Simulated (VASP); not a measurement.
These are PBE GGA, VASP's PBE PAW potentials (set 64) (plane waves; VASP) values and carry that method's errors.

VASP input:

File KPOINTS:
```
Automatic mesh
0
Gamma
6 6 3
0 0 0
```

File POSCAR:
```
ZrS2
1
    1.8433809766    -3.1928295317     0.0000000000
    1.8433809766     3.1928295317     0.0000000000
    0.0000000000     0.0000000000     6.4523071337
Zr S
1 2
Direct
  0.0000000000   0.0000000000   0.0000000000
  0.3333330000   0.6666670000   0.2244484353
  0.6666670000   0.3333330000   0.7755515647
```

INCAR:
```
ALGO = Normal
EDIFF = 1E-6
ENCUT = 520
GGA = PE
ISMEAR = 0
LASPH = .TRUE.
LCHARG = .TRUE.
LMAXMIX = 4
LREAL = .FALSE.
LWAVE = .FALSE.
NELM = 100
PREC = Accurate
SIGMA = 0.05
SYSTEM = ZrS2
```

POTCAR, in this order: Zr_sv S (PBE.64 set). Program: vasp_std.

The resulting files:

### OSZICAR
```
       N       E                     dE             d eps       ncg     rms          rms(c)
DAV:   1     0.179021210827E+03    0.17902E+03   -0.11910E+04   544   0.136E+03
DAV:   2    -0.133128637286E+02   -0.19233E+03   -0.18937E+03   728   0.314E+02
DAV:   3    -0.234779393270E+02   -0.10165E+02   -0.10149E+02  1016   0.685E+01
DAV:   4    -0.236210463309E+02   -0.14311E+00   -0.14309E+00   728   0.831E+00
DAV:   5    -0.236278227743E+02   -0.67764E-02   -0.67763E-02   904   0.120E+00    0.162E+01
DAV:   6    -0.214820938234E+02    0.21457E+01   -0.89099E+00   632   0.166E+01    0.816E+00
DAV:   7    -0.214270258461E+02    0.55068E-01   -0.64195E-01   864   0.486E+00    0.371E+00
DAV:   8    -0.214306794601E+02   -0.36536E-02   -0.88518E-02   728   0.204E+00    0.656E-01
DAV:   9    -0.214316565514E+02   -0.97709E-03   -0.11087E-02   784   0.729E-01    0.451E-01
DAV:  10    -0.214319076654E+02   -0.25111E-03   -0.16475E-03   752   0.299E-01    0.149E-01
DAV:  11    -0.214319461683E+02   -0.38503E-04   -0.13788E-04   728   0.823E-02    0.517E-02
DAV:  12    -0.214319828537E+02   -0.36685E-04   -0.66216E-05   696   0.574E-02    0.299E-02
DAV:  13    -0.214319846660E+02   -0.18123E-05   -0.17054E-06   704   0.860E-03    0.127E-02
DAV:  14    -0.214319859794E+02   -0.13135E-05   -0.26430E-06   648   0.116E-02    0.146E-03
DAV:  15    -0.214319860883E+02   -0.10889E-06   -0.11834E-07   488   0.235E-03
   1 F= -.21431986E+02 E0= -.21431986E+02  d E =-.104062E-12
```

File OUTCAR:
```
------------------------ aborting loop because EDIFF is reached ----------------------------------------
  FORCE on cell =-STRESS in cart. coord.  units (eV):
  Direction    XX          YY          ZZ          XY          YZ          ZX
  --------------------------------------------------------------------------------------
  Total       -0.0067892     -0.0067892      0.0180950      0.0000000      0.0000000      0.0000000
  in kB       -0.1432161     -0.1432161      0.3817093      0.0000000      0.0000000      0.0000000
  external PRESSURE =       0.0317590 kB  Pullay stress =       0.0000000 kB
  volume of cell :       75.95
      direct lattice vectors                 reciprocal lattice vectors
     1.843380977 -3.192829532  0.000000000     0.271240729 -0.156600907  0.000000000
     1.843380977  3.192829532  0.000000000     0.271240729  0.156600907  0.000000000
     0.000000000  0.000000000  6.452307134     0.000000000  0.000000000  0.154983323
 POSITION                                       TOTAL-FORCE (eV/Angst)
 -----------------------------------------------------------------------------------
      0.00000      0.00000      0.00000         0.000000     -0.000000     -0.000000
      1.84338      1.06428      1.44821         0.000000     -0.000000     -0.015888
      1.84338     -1.06428      5.00410        -0.000000      0.000000      0.015888
 -----------------------------------------------------------------------------------
    total drift:                                0.000000     -0.000000      0.000000
  FREE ENERGIE OF THE ION-ELECTRON SYSTEM (eV)
  ---------------------------------------------------
  free  energy   TOTEN  =       -21.4319860883 eV

  energy  without entropy=      -21.4319860883  energy(sigma->0) =      -21.43198609
```
(Selected blocks of OUTCAR.)

File OUTCAR:
```
 val. band max:        3.3839179250   @ k =   0.0000   0.0000   0.0000

 cond. band min:       4.5312033659   @ k =   0.5000   0.0000   0.3333


 Fermi energy:         3.6202411630

 k-point     1 :       0.0000    0.0000    0.0000
  band No.  band energies     occupation
      1     -45.5313      2.00000
      2     -23.5856      2.00000
      3     -23.4352      2.00000
      4     -23.4351      2.00000
      5      -9.0122      2.00000
      6      -7.7640      2.00000
      7      -0.5612      2.00000
      8       0.7644      2.00000
      9       0.7644      2.00000
     10       3.1371      2.00000
     11       3.3839      2.00000
     12       3.3839      2.00000
     13       5.0634      0.00000
     14       5.0634      0.00000
     15       5.8615      0.00000
     16       8.5225      0.00000

 k-point     2 :       0.1667    0.0000    0.0000
  band No.  band energies     occupation
      1     -45.5269      2.00000
      2     -23.5723      2.00000
      3     -23.4977      2.00000
      4     -23.4487      2.00000
      5      -8.7496      2.00000
      6      -7.8140      2.00000
      7      -0.2158      2.00000
      8       0.4756      2.00000
      9       0.9147      2.00000
     10       1.9972      2.00000
     11       2.8178      2.00000
     12       3.2882      2.00000
     13       5.1004      0.00000
     14       5.7705      0.00000
     15       6.1815      0.00000
     16       8.0155      0.00000

 k-point     3 :       0.3333    0.0000    0.0000
  band No.  band energies     occupation
      1     -45.5182      2.00000
      2     -23.6211      2.00000
      3     -23.5445      2.00000
      4     -23.4755      2.00000
      5      -8.2344      2.00000
      6      -7.8470      2.00000
      7      -0.1415      2.00000
      8       0.5559      2.00000
      9       0.8275      2.00000
     10       1.0667      2.00000
     11       2.3946      2.00000
     12       2.6060      2.00000
     13       4.7821      0.00000
...
```

Without a dispersion term in the relaxation, distances and binding between the weakly bound layers, chains or molecules are unreliable, and so is what depends on them.

The compound is ZrS2 in the 1T layered structure. It was relaxed first, which changed the volume by +12 %.
